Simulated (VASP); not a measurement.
# Ca3Pt (Pm-3m) in VASP: single point with LDA

Aim: the single point of Ca3Pt with LDA.

Program: VASP 6.6.1. These are calculated values, not measurements. Logs are shortened: lines on timing, memory, paths and dates and some standing lists are left out, and cuts for length are marked.

## Step 1: The structure

The structure is cubic, space group Pm-3m (No. 221). Conventional cell: a = 5.138 Å, b = 5.138 Å, c = 5.138 Å, α = 90.00°, β = 90.00°, γ = 90.00°. Pt (site symmetry m-3m) is surrounded by 12 Ca at 3.63 Å. Ca (site symmetry 4/mmm) is surrounded by 4 Pt at 3.63 Å and 8 Ca at 3.63 Å.

The cell was built by a generator and needn't be a form met in nature.

## Step 2: Single point, LDA

Input file INCAR:

```
SYSTEM = Ca3Pt
PREC = Accurate ; ENCUT = 520
EDIFF = 1E-6 ; ISMEAR = 0
SIGMA = 0.1 ; LREAL = .False.
LASPH = .True. ; NELM = 60
ALGO = Normal ; ISIF = 2
LWAVE = .False. ; LCHARG = .False.
NBANDS = 28
```

Input file KPOINTS:

```
regular mesh
0
Gamma
  4 4 4
  0 0 0
```

Input file POSCAR:

```
Ca3Pt
1.0
    5.1381226300      0.0000000000      0.0000000000
    0.0000000000      5.1381226300      0.0000000000
    0.0000000000      0.0000000000      5.1381226300
Pt Ca
1 3
Direct
    0.0000000000      0.0000000000      0.0000000000
    0.0000000000      0.5000000000      0.5000000000
    0.5000000000      0.0000000000      0.5000000000
    0.5000000000      0.5000000000      0.0000000000
```

Potentials or basis: VASP PAW LDA potentials, release 64 (Pt, Ca_sv).

Launch:

```
> cat potpaw_LDA.64/Pt/POTCAR potpaw_LDA.64/Ca_sv/POTCAR > POTCAR
> mpirun -np 1 vasp_std > vasp.out
```

OUTCAR:

```text
SYSTEM = Ca3Pt
   PREC = Accurate
   ENCUT = 520
   EDIFF = 1E-6
   ISMEAR = 0
   LREAL = .False.
   LASPH = .True.
   NELM = 60
   ISIF = 2

 ion  position               nearest neighbor table
   1  0.000  0.000  0.000-
   2  0.000  0.500  0.500-
   3  0.500  0.000  0.500-
   4  0.500  0.500  0.000-

  LATTYP: Found a simple cubic cell.
 ALAT       =     5.1381226300

  Lattice vectors:

 A1 = (   5.1381226300,   0.0000000000,   0.0000000000)
 A2 = (   0.0000000000,   5.1381226300,   0.0000000000)
 A3 = (   0.0000000000,   0.0000000000,   5.1381226300)

Analysis of symmetry for initial positions (statically):
=====================================================================
 Subroutine PRICEL returns:
 Original cell was already a primitive cell.

 Routine SETGRP: Setting up the symmetry group for a
 simple cubic supercell.

 Subroutine GETGRP returns: Found 48 space group operations
 (whereof 48 operations were pure point group operations)
 out of a pool of 48 trial point group operations.

The static configuration has the point symmetry O_h .

Analysis of symmetry for dynamics (positions and initial velocities):
=====================================================================
 Subroutine PRICEL returns:
 Original cell was already a primitive cell.

 Routine SETGRP: Setting up the symmetry group for a
 simple cubic supercell.

 Subroutine GETGRP returns: Found 48 space group operations
 (whereof 48 operations were pure point group operations)
 out of a pool of 48 trial point group operations.

The dynamic configuration has the point symmetry O_h .

 Subroutine INISYM returns: Found 48 space group operations
 (whereof 48 operations are pure point group operations),
 and found     1 'primitive' translations

----------------------------------------------------------------------------------------

                                     Primitive cell

  volume of cell :     135.6480

  direct lattice vectors                    reciprocal lattice vectors
     5.138122630  0.000000000  0.000000000     0.194623615  0.000000000  0.000000000
     0.000000000  5.138122630  0.000000000     0.000000000  0.194623615  0.000000000
     0.000000000  0.000000000  5.138122630     0.000000000  0.000000000  0.194623615

  length of vectors
     5.138122630  5.138122630  5.138122630     0.194623615  0.194623615  0.194623615

  position of ions in fractional coordinates (direct lattice)
     0.000000000  0.000000000  0.000000000
     0.000000000  0.500000000  0.500000000
[... 67 lines left out ...]
   LREAL  =      F    real-space projection
   EDIFFG = 0.1E-04   stopping-criterion for IOM
   NSW    =      0    number of steps for IOM
   IBRION =     -1    ionic relax: 0-MD 1-quasi-New 2-CG
   NFREE  =      0    steps in history (QN), initial steepest desc. (CG)
   ISIF   =      2    stress and relaxation
   ISYM   =      2    0-nonsym 1-usesym 2-fastsym
   POTIM  = 0.5000    time-step for ionic-motion
   TEBEG  =    0.0;   TEEND  =   0.0 temperature during run
   PSTRESS=    0.0 pullay stress
   NELECT =      40.0000    total number of electrons
   NUPDOWN=      -1.0000    fix difference up-down
   EMIN   =  10.00;   EMAX   =-10.00  energy-range for DOS
   EFERMI =   0.00;   METHOD = LEGACY
   ISMEAR =     0;   SIGMA  =   0.10  broadening in eV -4-tet -1-fermi 0-gaus
   EFERMI_NEDOS =   21; number of points for ismear=-14 and -15
   IALGO  =     38    algorithm
   IMIX   =      4    mixing-type and parameters
     AMIX     =   0.40;   BMIX     =  1.00
     AMIX_MAG =   1.60;   BMIX_MAG =  1.00
  volume/ion in A,a.u.               =      33.91       228.85
  Fermi-wavevector in a.u.,A,eV,Ry     =   1.089658  2.059156 16.154951  1.187355
  Thomas-Fermi vector in A             =   2.225866
   LORBIT       =      0    0 simple, 1 ext, 2 COOP (PROOUT), +10 PAW based schemes
   GGA     = CA    functional components
   LHFCALC =     F    Hartree Fock is set to
   AEXX    =    0.0000 exact exchange contribution
   IVDW    =     0    specifies the selected vdW correction
   LEPSILON=     F    determine dielectric tensor
   LRPA    =     F    only Hartree local field effects (RPA)
 non-spin polarized calculation
 Gauss-broadening in eV      SIGMA  =   0.10
  energy-cutoff  :      520.00
  volume of cell :      135.65
 maximum number of plane-waves:      3743
 NGX is ok and might be reduce to    40
   NGX = 19   NGY = 19   NGZ = 19

 number of electron      40.0000005 magnetization

 Free energy of the ion-electron system (eV)
  ---------------------------------------------------
  ext. energy  EPLUGINS =         0.00000000
  ---------------------------------------------------
  free energy    TOTEN  =       -14.28574681 eV

  energy without entropy =      -14.26160150  energy(sigma->0) =      -14.27367415

 E-fermi :   2.6083     XC(G=0):  -8.8335

 val. band max:        2.5927629248   @ k =   0.5000   0.2500   0.0000
 cond. band min:       2.6571518196   @ k =   0.5000   0.0000   0.0000
 fundamental gap:      0.0643888947
 Fermi energy:         2.6083409743

 k-point     1 :       0.0000    0.0000    0.0000
  band No.  band energies     occupation
      1     -38.8100      2.00000
      2     -38.7723      2.00000
      3     -38.7723      2.00000
      4     -20.1913      2.00000
      5     -20.1913      2.00000
      6     -20.1913      2.00000
[... 299 lines left out ...]
     27       4.9678      0.00000
     28       4.9678      0.00000

------------------------ aborting loop because EDIFF is reached ----------------------------------------

  FORCE on cell =-STRESS in cart. coord.  units (eV):
  Direction    XX          YY          ZZ          XY          YZ          ZX
  --------------------------------------------------------------------------------------
  -------------------------------------------------------------------------------------
  Total       -6.1883800     -6.1883800     -6.1883800     -0.0000000      0.0000000     -0.0000000
  in kB      -73.0927257    -73.0927257    -73.0927257     -0.0000000      0.0000000     -0.0000000
  external PRESSURE =     -73.0927257 kB  Pullay stress =       0.0000000 kB

 VOLUME and BASIS-vectors are now :
 -----------------------------------------------------------------------------
  energy-cutoff  :      520.00
  volume of cell :      135.65
      direct lattice vectors                 reciprocal lattice vectors
     5.138122630  0.000000000  0.000000000     0.194623615  0.000000000  0.000000000
     0.000000000  5.138122630  0.000000000     0.000000000  0.194623615  0.000000000
     0.000000000  0.000000000  5.138122630     0.000000000  0.000000000  0.194623615

 POSITION                                       TOTAL-FORCE (eV/Angst)
 -----------------------------------------------------------------------------------
      0.00000      0.00000      0.00000         0.000000      0.000000      0.000000
      0.00000      2.56906      2.56906         0.000000      0.000000      0.000000
      2.56906      0.00000      2.56906         0.000000      0.000000      0.000000
      2.56906      2.56906      0.00000         0.000000      0.000000      0.000000
 -----------------------------------------------------------------------------------
    total drift:                               -0.000000     -0.000000     -0.000000

  FREE ENERGIE OF THE ION-ELECTRON SYSTEM (eV)
  ---------------------------------------------------
  free  energy   TOTEN  =       -14.2857468067 eV

  energy  without entropy=      -14.2616014958  energy(sigma->0) =      -14.27367415
```

OSZICAR:

```text
N       E                     dE             d eps       ncg     rms          rms(c)
DAV:   1     0.356141662396E+03    0.35614E+03   -0.19338E+04   560   0.131E+03
DAV:   2     0.117183894963E+02   -0.34442E+03   -0.33671E+03   580   0.377E+02
DAV:   3    -0.126262501912E+02   -0.24345E+02   -0.23681E+02   984   0.730E+01
DAV:   4    -0.144362740504E+02   -0.18100E+01   -0.17978E+01   872   0.179E+01
DAV:   5    -0.144980524211E+02   -0.61778E-01   -0.61750E-01   836   0.334E+00    0.554E+00
DAV:   6    -0.143615320968E+02    0.13652E+00   -0.54409E-01   688   0.352E+00    0.279E+00
DAV:   7    -0.143220177247E+02    0.39514E-01   -0.34875E-01   712   0.225E+00    0.192E+00
DAV:   8    -0.142858507112E+02    0.36167E-01   -0.17909E-01   648   0.207E+00    0.317E-01
DAV:   9    -0.142856660013E+02    0.18471E-03   -0.76470E-03   952   0.360E-01    0.935E-02
DAV:  10    -0.142857314391E+02   -0.65438E-04   -0.44495E-04   896   0.763E-02    0.344E-02
DAV:  11    -0.142857467721E+02   -0.15333E-04   -0.50361E-05   804   0.378E-02    0.473E-03
DAV:  12    -0.142857468067E+02   -0.34624E-07   -0.35936E-06   632   0.974E-03
   1 F= -.14285747E+02 E0= -.14273674E+02  d E =-.241453E-01
```

Wall time 16 s (1 thread of Intel Xeon 6975P-C (Granite Rapids), shared host); peak memory 0.21 GiB.

Results:

- Free energy: -14.2857 eV
- Pressure: -7.3 GPa
- Band gap on the k mesh: none (metal or under the smearing width)

Levels at points of the mesh, in eV from the Fermi level:
| k point | band 17 | band 18 | band 19 | band 20 | band 21 | band 22 |
| --- | --- | --- | --- | --- | --- | --- |
| (0.00, 0.00, 0.00) | -1.89 | -1.89 | -1.30 | 1.27 | 1.27 | 1.27 |
| (0.50, 0.00, 0.00) | -1.83 | -1.82 | -1.57 | 0.05 | 0.81 | 0.81 |
| (0.50, 0.50, 0.00) | -1.73 | -1.54 | -1.26 | -1.26 | -0.60 | 0.99 |
| (0.50, 0.50, 0.50) | -1.58 | -1.58 | 0.12 | 0.28 | 0.28 | 0.28 |
